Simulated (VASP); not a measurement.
# PW (F-43m) in VASP: a series of runs

Runs on PW. Level: PBE. Tasks: single point.

Everything below comes from runs of VASP 6.6.1. Logs are shortened: lines on timing, memory, paths and dates and some standing lists are left out, and cuts for length are marked.

## Step 1: The cell of the first run

The structure is cubic, space group F-43m (No. 216). Conventional cell: a = 5.422 Å, b = 5.422 Å, c = 5.422 Å, α = 90.00°, β = 90.00°, γ = 90.00°. W (site symmetry -43m) has 4 P at 2.35 Å within 3.1 Å. P (site symmetry -43m) has 4 W at 2.35 Å within 3.1 Å.

## Step 2: Single point, PBE

Contents of INCAR:

```
ALGO = Normal ; EDIFF = 1E-6
ENCUT = 500 ; GGA = PE
GGA_COMPAT = False ; ISIF = 2
ISMEAR = 0 ; LASPH = True
LCHARG = False ; LREAL = False
LWAVE = False ; NBANDS = 16
NELM = 120 ; PREC = Accurate
SIGMA = 0.05
```

Contents of KPOINTS:

```
k-points
0
Gamma
  12 12 12
```

Contents of POSCAR:

```
PW
1.0
    0.0000000000      2.7110543390      2.7110543390
    2.7110543390      0.0000000000      2.7110543390
    2.7110543390      2.7110543390      0.0000000000
W P
1 1
Direct
    0.0000000000      0.0000000000      0.0000000000
    0.2500000000      0.2500000000      0.2500000000
```

Potentials or basis: VASP PAW PBE potentials, release 64 (W_sv, P).

On the command line:

```console
$ cat potpaw_PBE.64/W_sv/POTCAR potpaw_PBE.64/P/POTCAR > POTCAR
$ mpirun -np 1 vasp_std > vasp.out
```

OUTCAR:

```text
EDIFF = 1E-6
   ENCUT = 500
   GGA = PE
   ISIF = 2
   ISMEAR = 0
   LASPH = True
   LREAL = False
   NELM = 120
   PREC = Accurate

 ion  position               nearest neighbor table
   1  0.000  0.000  0.000-   2 2.35   2 2.35   2 2.35   2 2.35
   2  0.250  0.250  0.250-   1 2.35   1 2.35   1 2.35   1 2.35

  LATTYP: Found a face centered cubic cell.
 ALAT       =     5.4221086780

  Lattice vectors:

 A1 = (   0.0000000000,   2.7110543390,   2.7110543390)
 A2 = (   2.7110543390,   0.0000000000,   2.7110543390)
 A3 = (   2.7110543390,   2.7110543390,   0.0000000000)

Analysis of symmetry for initial positions (statically):
=====================================================================
 Subroutine PRICEL returns:
 Original cell was already a primitive cell.

 Routine SETGRP: Setting up the symmetry group for a
 face centered cubic supercell.

 Subroutine GETGRP returns: Found 24 space group operations
 (whereof 24 operations were pure point group operations)
 out of a pool of 48 trial point group operations.

The static configuration has the point symmetry T_d .

Analysis of symmetry for dynamics (positions and initial velocities):
=====================================================================
 Subroutine PRICEL returns:
 Original cell was already a primitive cell.

 Routine SETGRP: Setting up the symmetry group for a
 face centered cubic supercell.

 Subroutine GETGRP returns: Found 24 space group operations
 (whereof 24 operations were pure point group operations)
 out of a pool of 48 trial point group operations.

The dynamic configuration has the point symmetry T_d .

 Subroutine INISYM returns: Found 24 space group operations
 (whereof 24 operations are pure point group operations),
 and found     1 'primitive' translations

----------------------------------------------------------------------------------------

                                     Primitive cell

  volume of cell :      39.8515

  direct lattice vectors                    reciprocal lattice vectors
     0.000000000  2.711054339  2.711054339    -0.184430092  0.184430092  0.184430092
     2.711054339  0.000000000  2.711054339     0.184430092 -0.184430092  0.184430092
     2.711054339  2.711054339  0.000000000     0.184430092  0.184430092 -0.184430092

  length of vectors
     3.834009815  3.834009815  3.834009815     0.319442289  0.319442289  0.319442289

  position of ions in fractional coordinates (direct lattice)
     0.000000000  0.000000000  0.000000000
     0.250000000  0.250000000  0.250000000

  ion indices of the primitive-cell ions
   primitive index   ion index
                 1           1
                 2           2

----------------------------------------------------------------------------------------

 KPOINTS: k-points

Automatic generation of k-mesh.
 Grid dimensions read from file:
 generate k-points for:   12   12   12

 Generating k-lattice:

  Cartesian coordinates                     Fractional coordinates (reciprocal lattice)
    -0.015369174  0.015369174  0.015369174     0.083333333  0.000000000  0.000000000
     0.015369174 -0.015369174  0.015369174     0.000000000  0.083333333  0.000000000
     0.015369174  0.015369174 -0.015369174     0.000000000  0.000000000  0.083333333

  Length of vectors
     0.026620191  0.026620191  0.026620191

  Shift w.r.t. Gamma in fractional coordinates (k-lattice)
     0.000000000  0.000000000  0.000000000

 Subroutine IBZKPT returns following result:
 ===========================================

 Found     72 irreducible k-points:

 Following reciprocal coordinates:
            Coordinates               Weight
  0.000000  0.000000  0.000000      1.000000
  0.083333  0.000000  0.000000      8.000000
  0.166667  0.000000  0.000000      8.000000
  0.250000  0.000000  0.000000      8.000000
  0.333333  0.000000  0.000000      8.000000
  0.416667  0.000000  0.000000      8.000000
[... 16 lines left out ...]
  0.500000  0.166667  0.000000     24.000000
 -0.416667  0.166667  0.000000     24.000000
 [... further k-points ...]
   k-points           NKPTS =     72   k-points in BZ     NKDIM =     72   number of bands    NBANDS=     16
   number of dos      NEDOS =    301   number of ions     NIONS =      2
   total plane-waves  NPLWV =  21952
   dimension x,y,z NGX =    28 NGY =   28 NGZ =   28
   dimension x,y,z NGXF=    56 NGYF=   56 NGZF=   56
   ions per type =               1   1
   NGX,Y,Z   is equivalent  to a cutoff of  12.14, 12.14, 12.14 a.u.
   NGXF,Y,Z  is equivalent  to a cutoff of  24.28, 24.28, 24.28 a.u.
 SYSTEM =  unknown system
   PREC   = accura    normal or accurate (medium, high low for compatibility)
   ISTART =      0    job   : 0-new  1-cont  2-samecut
   ICHARG =      2    charge: 1-file 2-atom 10-const
   ISPIN  =      1    spin polarized calculation?
   LNONCOLLINEAR =      F non collinear calculations
   LSORBIT =      F    spin-orbit coupling
   LASPH  =      T    aspherical Exc in radial PAW
   ENCUT  =  500.0 eV  36.75 Ry    6.06 a.u.   6.99  6.99  6.99*2*pi/ulx,y,z
   NELM   =    120;   NELMIN=  2; NELMDL= -5     # of ELM steps
   EDIFF  = 0.1E-05   stopping-criterion for ELM
   LREAL  =      F    real-space projection
   EDIFFG = 0.1E-04   stopping-criterion for IOM
   NSW    =      0    number of steps for IOM
   IBRION =     -1    ionic relax: 0-MD 1-quasi-New 2-CG
   NFREE  =      0    steps in history (QN), initial steepest desc. (CG)
   ISIF   =      2    stress and relaxation
   ISYM   =      2    0-nonsym 1-usesym 2-fastsym
   POTIM  = 0.5000    time-step for ionic-motion
   TEBEG  =    0.0;   TEEND  =   0.0 temperature during run
   PSTRESS=    0.0 pullay stress
   NELECT =      19.0000    total number of electrons
   NUPDOWN=      -1.0000    fix difference up-down
   EMIN   =  10.00;   EMAX   =-10.00  energy-range for DOS
   EFERMI =   0.00;   METHOD = LEGACY
   ISMEAR =     0;   SIGMA  =   0.05  broadening in eV -4-tet -1-fermi 0-gaus
   EFERMI_NEDOS =   21; number of points for ismear=-14 and -15
   IALGO  =     38    algorithm
   IMIX   =      4    mixing-type and parameters
     AMIX     =   0.40;   BMIX     =  1.00
     AMIX_MAG =   1.60;   BMIX_MAG =  1.00
  volume/ion in A,a.u.               =      19.93       134.47
  Fermi-wavevector in a.u.,A,eV,Ry     =   1.278923  2.416814 22.254296  1.635645
  Thomas-Fermi vector in A             =   2.411438
   LORBIT       =      0    0 simple, 1 ext, 2 COOP (PROOUT), +10 PAW based schemes
   GGA     = PE    functional components
   LHFCALC =     F    Hartree Fock is set to
   AEXX    =    0.0000 exact exchange contribution
   IVDW    =     0    specifies the selected vdW correction
   LEPSILON=     F    determine dielectric tensor
   LRPA    =     F    only Hartree local field effects (RPA)
 non-spin polarized calculation
 Gauss-broadening in eV      SIGMA  =   0.05
  energy-cutoff  :      500.00
  volume of cell :       39.85
 maximum number of plane-waves:      1036
   NGX = 13   NGY = 13   NGZ = 13

 number of electron      19.0000003 magnetization

 Free energy of the ion-electron system (eV)
  ---------------------------------------------------
  ext. energy  EPLUGINS =         0.00000000
  ---------------------------------------------------
  free energy    TOTEN  =       -17.17406800 eV

  energy without entropy =      -17.17035414  energy(sigma->0) =      -17.17221107

 E-fermi :   6.7986     XC(G=0): -10.8282

 val. band max:        6.7966779839   @ k =  -0.4167   0.2500   0.0833
 cond. band min:       6.8121376643   @ k =   0.3333   0.1667   0.0833
 fundamental gap:      0.0154596804
 Fermi energy:         6.7985814770

 k-point     1 :       0.0000    0.0000    0.0000
  band No.  band energies     occupation
      1     -67.1205      2.00000
      2     -31.3700      2.00000
      3     -31.3700      2.00000
      4     -31.3700      2.00000
      5      -5.4763      2.00000
      6       2.6091      2.00000
[... 8 lines left out ...]
     15      15.3561      0.00000
     16      15.3561      0.00000

 k-point     2 :       0.0833    0.0000    0.0000
  band No.  band energies     occupation
      1     -67.1204      2.00000
      2     -31.3742      2.00000
      3     -31.3706      2.00000
      4     -31.3706      2.00000
      5      -5.3924      2.00000
      6       2.4983      2.00000
[... 8 lines left out ...]
     15      14.9537      0.00000
     16      15.3008      0.00000

 k-point     3 :       0.1667    0.0000    0.0000
  band No.  band energies     occupation
      1     -67.1201      2.00000
      2     -31.3856      2.00000
      3     -31.3724      2.00000
      4     -31.3724      2.00000
      5      -5.1558      2.00000
      6       2.2362      2.00000
[... 8 lines left out ...]
     15      14.3000      0.00000
     16      15.3510      0.00000

 k-point     4 :       0.2500    0.0000    0.0000
  band No.  band energies     occupation
      1     -67.1198      2.00000
      2     -31.4011      2.00000
      3     -31.3747      2.00000
      4     -31.3747      2.00000
      5      -4.8132      2.00000
      6       1.9591      2.00000
[... 8 lines left out ...]
     15      14.1672      0.00000
     16      15.7916      0.00000

 k-point     5 :       0.3333    0.0000    0.0000
  band No.  band energies     occupation
      1     -67.1194      2.00000
      2     -31.4166      2.00000
      3     -31.3771      2.00000
      4     -31.3771      2.00000
      5      -4.4453      2.00000
      6       1.7708      2.00000
[... 8 lines left out ...]
     15      15.0477      0.00000
     16      16.4272      0.00000

 k-point     6 :       0.4167    0.0000    0.0000
  band No.  band energies     occupation
      1     -67.1192      2.00000
      2     -31.4279      2.00000
      3     -31.3789      2.00000
      4     -31.3789      2.00000
      5      -4.1581      2.00000
      6       1.6996      2.00000
[... 8 lines left out ...]
     15      16.4360      0.00000
     16      16.9340      0.00000

 k-point     7 :       0.5000    0.0000    0.0000
  band No.  band energies     occupation
      1     -67.1191      2.00000
      2     -31.4320      2.00000
      3     -31.3795      2.00000
      4     -31.3795      2.00000
      5      -4.0489      2.00000
      6       1.6920      2.00000
[... 8 lines left out ...]
     15      17.1200      0.00000
     16      17.1208      0.00000

 k-point     8 :       0.0833    0.0833    0.0000
  band No.  band energies     occupation
      1     -67.1204      2.00000
      2     -31.3742      2.00000
      3     -31.3715      2.00000
      4     -31.3715      2.00000
      5      -5.3643      2.00000
      6       2.4410      2.00000
[... 8 lines left out ...]
     15      14.5965      0.00000
     16      15.4075      0.00000

 k-point     9 :       0.1667    0.0833    0.0000
  band No.  band energies     occupation
      1     -67.1202      2.00000
      2     -31.3827      2.00000
      3     -31.3735      2.00000
      4     -31.3728      2.00000
      5      -5.1780      2.00000
      6       2.2272      2.00000
[... 8 lines left out ...]
     15      14.2111      0.00000
     16      15.2202      0.00000
[... 172 lines left out ...]
 k-point    19 :       0.1667    0.1667    0.0000
  band No.  band energies     occupation
      1     -67.1200      2.00000
      2     -31.3855      2.00000
      3     -31.3758      2.00000
      4     -31.3758      2.00000
      5      -5.0464      2.00000
      6       2.0413      2.00000
[... 8 lines left out ...]
     15      13.5852      0.00000
     16      15.8047      0.00000

 k-point    20 :       0.2500    0.1667    0.0000
  band No.  band energies     occupation
      1     -67.1198      2.00000
      2     -31.3956      2.00000
      3     -31.3785      2.00000
      4     -31.3782      2.00000
      5      -4.7861      2.00000
      6       1.8195      2.00000
[... 8 lines left out ...]
     15      13.9337      0.00000
     16      15.8219      0.00000

 k-point    21 :       0.3333    0.1667    0.0000
  band No.  band energies     occupation
      1     -67.1194      2.00000
      2     -31.4084      2.00000
      3     -31.3813      2.00000
      4     -31.3810      2.00000
      5      -4.4529      2.00000
      6       1.6689      2.00000
[... 8 lines left out ...]
     15      14.4219      0.00000
     16      15.8332      0.00000

 k-point    22 :       0.4167    0.1667    0.0000
  band No.  band energies     occupation
      1     -67.1191      2.00000
      2     -31.4197      2.00000
      3     -31.3850      2.00000
      4     -31.3827      2.00000
      5      -4.1327      2.00000
      6       1.6538      2.00000
[... 8 lines left out ...]
     15      15.3342      0.00000
     16      16.3677      0.00000

 k-point    23 :       0.5000    0.1667    0.0000
  band No.  band energies     occupation
      1     -67.1189      2.00000
      2     -31.4264      2.00000
      3     -31.3884      2.00000
      4     -31.3829      2.00000
      5      -3.9233      2.00000
      6       1.7643      2.00000
[... 8 lines left out ...]
     15      15.9518      0.00000
     16      16.9111      0.00000

 k-point    24 :      -0.4167    0.1667    0.0000
  band No.  band energies     occupation
      1     -67.1189      2.00000
      2     -31.4270      2.00000
      3     -31.3903      2.00000
      4     -31.3818      2.00000
      5      -3.8958      2.00000
      6       1.8726      2.00000
[... 8 lines left out ...]
     15      15.9726      0.00000
     16      16.7692      0.00000

 [... further k-points ...]

------------------------ aborting loop because EDIFF is reached ----------------------------------------

  FORCE on cell =-STRESS in cart. coord.  units (eV):
  Direction    XX          YY          ZZ          XY          YZ          ZX
  --------------------------------------------------------------------------------------
  -------------------------------------------------------------------------------------
  Total        0.0043603      0.0043603      0.0043603      0.0000000     -0.0000000      0.0000000
  in kB        0.1753021      0.1753021      0.1753021      0.0000000     -0.0000000      0.0000000
  external PRESSURE =       0.1753021 kB  Pullay stress =       0.0000000 kB

 VOLUME and BASIS-vectors are now :
 -----------------------------------------------------------------------------
  energy-cutoff  :      500.00
  volume of cell :       39.85
      direct lattice vectors                 reciprocal lattice vectors
     0.000000000  2.711054339  2.711054339    -0.184430092  0.184430092  0.184430092
     2.711054339  0.000000000  2.711054339     0.184430092 -0.184430092  0.184430092
     2.711054339  2.711054339  0.000000000     0.184430092  0.184430092 -0.184430092

 POSITION                                       TOTAL-FORCE (eV/Angst)
 -----------------------------------------------------------------------------------
      0.00000      0.00000      0.00000        -0.000000      0.000000      0.000000
      1.35553      1.35553      1.35553         0.000000     -0.000000     -0.000000
 -----------------------------------------------------------------------------------
    total drift:                               -0.000000     -0.000000     -0.000000

  FREE ENERGIE OF THE ION-ELECTRON SYSTEM (eV)
  ---------------------------------------------------
  free  energy   TOTEN  =       -17.1740679967 eV

  energy  without entropy=      -17.1703541435  energy(sigma->0) =      -17.17221107
```

Run time: 42 s. Hardware: 1 thread of Intel Xeon 8481C, shared host; peak memory 0.18 GiB.

What came out:

| Property | Result |
| --- | --- |
| Free energy | -17.1741 eV |
| Pressure | 0.0 GPa |
| Band gap on the k mesh | zero (an odd number of electrons rules out a gap without spin polarisation) |

Caveat: spin-orbit coupling is left out, which moves the levels of the heavy elements; an odd number of electrons without spin polarisation forces a metal; a magnetic or distorted state may lie lower.

## Step 3: Single point, PBE (20.11 Å³/atom)

This run uses another cell than the first one, of 20.11 Å³/atom.

Contents of INCAR:

```
  PREC = Accurate
  ENCUT = 500
  EDIFF = 1E-6
  ISMEAR = 0
  SIGMA = 0.05
  LREAL = F
  LASPH = T
  NELM = 120
  ALGO = Normal
  ISIF = 2
  LWAVE = F
  LCHARG = F
  GGA = PE
  NBANDS = 16
  GGA_COMPAT = F
```

Contents of KPOINTS:

```
regular mesh
0
Gamma
  12 12 12
```

Contents of POSCAR:

```
PW
1.0
    0.0000000000      2.7195326545      2.7195326545
    2.7195326545      0.0000000000      2.7195326545
    2.7195326545      2.7195326545      0.0000000000
W P
1 1
Direct
    0.0000000000      0.0000000000      0.0000000000
    0.2500000000      0.2500000000      0.2500000000
```

Potentials or basis: VASP PAW PBE potentials, release 64 (W_sv, P).

On the command line:

```console
$ cat potpaw_PBE.64/W_sv/POTCAR potpaw_PBE.64/P/POTCAR > POTCAR
$ mpirun -np 1 vasp_std > vasp.out
```

Wall time 26 s (1 thread of Intel Xeon (Emerald Rapids), shared host); peak memory 0.19 GiB.

Results (log left out):

- Free energy: -17.1727 eV
- Pressure: -1.3 GPa
- Band gap on the k mesh: zero (an odd number of electrons rules out a gap without spin polarisation)

Levels at points of the mesh, in eV from the Fermi level:
```csv
k point,band 6,band 7,band 8,band 9,band 10,band 11,band 12,band 13,band 14,band 15
"(0.00, 0.00, 0.00)",-4.16,-4.16,-4.16,-0.34,-0.34,3.01,6.10,6.10,6.10,8.47
"(0.50, 0.00, 0.00)",-5.08,-3.70,-3.70,0.21,0.21,0.25,3.48,3.48,4.81,10.25
"(0.50, 0.50, 0.00)",-5.81,-2.50,-2.50,-1.58,0.03,0.90,1.45,1.45,8.56,8.67
```

Caveat: spin-orbit coupling is left out, which moves the levels of the heavy elements; an odd number of electrons without spin polarisation forces a metal; a magnetic or distorted state may lie lower.

[end of part 1 of 2]
